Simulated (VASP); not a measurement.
Write the native input for VASP 6.6.1 that does the following.

```
Task                   : single point
Functional             : r2SCAN
Potentials or basis    : VASP PAW PBE potentials, release 64 (Ag, S, Tl_d)
Cutoff                 : 520 eV
k mesh                 : 6 × 6 × 4
Occupations            : fermi-dirac, width 0.02 eV
Spin                   : no spin polarisation
Dipole correction      : no
Further INCAR settings : ALGO = Normal; EDIFF = 1e-06; NBANDS = 26
```

The system is TlAgS2.

```xyz
4
Lattice="4.1384 0.0366 0.0000 0.0366 4.1384 0.0000 0.0000 0.0000 6.0023" Properties=species:S:1:pos:R:3 pbc="T T T"
Ag    0.0000    0.0000    0.0000
S     0.0183    2.0692    1.4681
S     2.0692    0.0183    4.5343
Tl    2.0875    2.0875    3.0012
```

The cell was built by a generator and needn't be a form met in nature.

The cell isn't the ideal one: shear_xy strain +1.8%.

The input as run:

POSCAR

```
TlAgS2
1.0
    4.1384416178      0.0366252083      0.0000000000
    0.0366252083      4.1384416178      0.0000000000
    0.0000000000      0.0000000000      6.0023381934
Ag S Tl
1 2 1
Direct
    0.0000000000      0.0000000000      0.0000000000
    0.0000000000      0.5000000000      0.2445828520
    0.5000000000      0.0000000000      0.7554171480
    0.5000000000      0.5000000000      0.5000000000
```

INCAR.step1

```
SYSTEM = TlAgS2
PREC = Accurate ; ENCUT = 520
ISMEAR = -1 ; SIGMA = 0.02
LREAL = .FALSE. ; LASPH = .TRUE.
NELM = 100 ; NBANDS = 26
GGA = PE ; ALGO = Normal
EDIFF = 1E-4 ; LWAVE = .TRUE.
LCHARG = .FALSE.
```

INCAR.step2

```
SYSTEM = TlAgS2
PREC = Accurate ; ENCUT = 520
EDIFF = 1E-6 ; ISMEAR = -1
SIGMA = 0.02 ; LREAL = .FALSE.
LASPH = .TRUE. ; NELM = 100
ALGO = Normal ; ISIF = 2
LWAVE = .FALSE. ; LCHARG = .TRUE.
METAGGA = R2SCAN ; LMIXTAU = .TRUE.
LELF = .TRUE. ; LVHAR = .TRUE.
NBANDS = 26 ; ISTART = 1
```

KPOINTS

```
regular mesh
0
G
  6 6 4
  0 0 0
```

Potentials or basis: VASP PAW PBE potentials, release 64 (Ag, S, Tl_d).

Launch:

```sh
$ cat potpaw_PBE.64/Ag/POTCAR potpaw_PBE.64/S/POTCAR potpaw_PBE.64/Tl_d/POTCAR > POTCAR
$ cp INCAR.step1 INCAR
$ mpirun -np 1 vasp_std > vasp.out
$ cp INCAR.step2 INCAR
$ mpirun -np 1 vasp_std > vasp.out
```

It gave:

```yaml
Pressure: -0.1 GPa
Largest_force: 0.014 eV/Å
Band_gap_on_the_k_mesh: 0.04 eV, direct
```

Caveat: the PAW data sets were made with another functional, which shifts forces and pressure a little; spin-orbit coupling is left out, which as a rule narrows the gap of such compounds by several tenths of an eV.

Wall time 3.1 min on 1 thread of Intel(R) Xeon(R) Platinum 8559C (Emerald Rapids) (shared host), peak memory 0.29 GiB.
